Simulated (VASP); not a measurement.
An eight-layer Ge(111) slab in a 2×2 cell, its lower face ended by H; the upper face has four loose bonds. All atoms relax at a fixed lattice constant. The numbers are results of PBE GGA, VASP's PBE PAW potentials (set 64) (plane waves; VASP 6.6.1), not measurements. Settings: PREC = Normal, LREAL = Auto, 450 eV cut-off, 4×4×1 Γ-centred mesh, Gaussian smearing of 0.050 eV (bare slab: first-order Methfessel–Paxton, 0.1 eV), potentials Ge H Br.

Gas references: ½H₂, ½F₂, ½Cl₂, ½Br₂, H₂O − ½H₂ for OH, NH₃ − ½H₂ for NH₂, SiH₄ − ½H₂ for SiH₃. No zero-point or thermal terms. Loose bonds left over are treated with the lowest spin that the electron count allows, and the bare face keeps its ideal 1×1 symmetry, without buckling or reconstruction. A bare face that lowers its energy by either would bind Br more weakly, with the largest shift per Br at low coverage.

Q: How does the adsorption energy per Br change as 1, 2, 4 of the four bonds are taken?

A: 
```
bonds taken  energy per Br (eV)
-----------  ------------------
1                         -2.04
2                         -1.95
4                         -1.84
```
Measured from this ideal bare face, the binding weakens from the lowest to the highest coverage.

Runs of the series that failed, ran out of time, didn't relax or are held back are left out, and so are those in which a group came apart.
